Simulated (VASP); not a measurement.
A convergence study with VASP on WC (wc): a few settings are varied, all else stays as given below, so the limit is that of these other settings. The cell's lengths are 1 % over those of the tabulated start and one atom is moved, so it is off equilibrium.

```xyz
2
Lattice="1.4695 -2.5453 0.0000 1.4695 2.5453 0.0000 0.0000 0.0000 2.8684" Properties=species:S:1:pos:R:3 pbc="T T T"
W      0.0000     0.0000     0.0000
C      1.5302     0.8484     1.4342
```

All values below come from PBE GGA, VASP's PBE PAW potentials (set 64) (plane waves; VASP). The last row used: ADDGRID = .TRUE., 600 eV cut-off, 16×16×14 Γ-centred mesh, first-order Methfessel-Paxton smearing of 0.10 eV, potentials W_sv C.

```tsv
setting	E (eV/atom)	pressure (GPa)	largest force (eV/Å)	plane waves
ADDGRID = unset, ENCUT = 300, PREC = Low	-11.2139	-14.11	0.839	268
ADDGRID = unset, ENCUT = 300, PREC = Normal	-11.2136	-14.12	0.839	268
ADDGRID = .TRUE., ENCUT = 300, PREC = Normal	-11.2136	-14.12	0.839	268
ADDGRID = .TRUE., ENCUT = 300, PREC = Accurate	-11.2147	-13.89	0.840	268
ADDGRID = unset, ENCUT = 400, PREC = Low	-11.2124	-6.76	0.852	405
ADDGRID = unset, ENCUT = 400, PREC = Normal	-11.2120	-6.76	0.853	405
ADDGRID = .TRUE., ENCUT = 400, PREC = Normal	-11.2120	-6.76	0.853	405
ADDGRID = .TRUE., ENCUT = 400, PREC = Accurate	-11.2113	-6.79	0.853	405
ADDGRID = unset, ENCUT = 500, PREC = Low	-11.2087	-5.74	0.852	574
ADDGRID = unset, ENCUT = 500, PREC = Normal	-11.2084	-5.75	0.853	574
ADDGRID = .TRUE., ENCUT = 500, PREC = Normal	-11.2084	-5.75	0.853	574
ADDGRID = .TRUE., ENCUT = 500, PREC = Accurate	-11.2083	-5.75	0.853	574
ADDGRID = unset, ENCUT = 600, PREC = Low	-11.2090	-5.82	0.852	728
ADDGRID = unset, ENCUT = 600, PREC = Normal	-11.2087	-5.82	0.853	728
ADDGRID = .TRUE., ENCUT = 600, PREC = Normal	-11.2087	-5.82	0.853	728
ADDGRID = .TRUE., ENCUT = 600, PREC = Accurate	-11.2087	-5.82	0.853	728
```

Left out are rungs that failed or repeat a setting and relaxations that didn't move; long series are thinned to 24 rows.

The compound is WC in the wc structure. The cell was not relaxed at this level, it is distorted from the ideal structure.
